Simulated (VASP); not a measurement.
Computed with LDA (Ceperley-Alder, Perdew-Zunger), VASP's LDA PAW potentials (set 64) (plane waves; VASP).

The input files of a VASP run:

**KPOINTS**
```
Automatic
0
gamma
  4 4 4
```

### INCAR
```
SYSTEM = CsPbCl3
PREC = Accurate
ENCUT = 500
EDIFF = 1E-6
NELM = 100
ALGO = Normal
LREAL = .FALSE.
LASPH = .TRUE.
ISMEAR = 0
SIGMA = 0.05
LMAXMIX = 4
LWAVE = .FALSE.
LCHARG = .FALSE.
IBRION = 2
ISIF = 3
NSW = 40
EDIFFG = -0.02
PSTRESS = 50
```

**POSCAR**
```
CsPbCl3
1.0
  5.3034810506   0.0000000000   0.0000000000
  0.0000000000   5.3034810506   0.0000000000
  0.0000000000   0.0000000000   5.3034810506
Cs Pb Cl
1 1 3
Direct
  0.0000000000   0.0000000000   0.0000000000
  0.5000000000   0.5000000000   0.5000000000
  0.5000000000   0.0000000000   0.5000000000
  0.0000000000   0.5000000000   0.5000000000
  0.5000000000   0.5000000000   0.0000000000
```

POTCAR, in this order: Cs_sv Pb_d Cl (LDA.64 set). Program: vasp_std.

Unless said otherwise, spin-orbit coupling is left out, though it shifts the bands of the heavy elements here.

### Question
Estimate the energy per atom (σ→0), band gap (on the k-mesh).

### Answer

```
Quantity                          Result
------------------------  --------------
energy per atom (σ→0)     -3.824 eV/atom
band gap (on the k-mesh)         0.80 eV
```

### OSZICAR
```
...
DAV:   6    -0.191627041553E+02    0.56221E+00   -0.13138E+00   710   0.113E+01    0.481E+00
DAV:   7    -0.191232241046E+02    0.39480E-01   -0.50289E-01   770   0.473E+00    0.172E+00
DAV:   8    -0.191196752358E+02    0.35489E-02   -0.73511E-02   806   0.255E+00    0.389E-01
DAV:   9    -0.191180046068E+02    0.16706E-02   -0.91724E-03   738   0.883E-01    0.952E-02
DAV:  10    -0.191180776152E+02   -0.73008E-04   -0.72725E-04   636   0.187E-01    0.375E-02
DAV:  11    -0.191180790991E+02   -0.14839E-05   -0.56682E-05   682   0.612E-02    0.123E-02
DAV:  12    -0.191180786141E+02    0.48507E-06   -0.63562E-06   672   0.420E-02
   1 F= -.14462834E+02 E0= -.14462834E+02  d E =-.144628E+02
```

The compound is CsPbCl3 in the cubic perovskite structure, the ideal cubic form; the compound distorts at low or room temperature. It was relaxed first under an external pressure of 5 GPa. With PSTRESS set, F and E0 in the last line of OSZICAR are enthalpies, which include the pressure-volume term; the energy per atom in the table leaves it out.
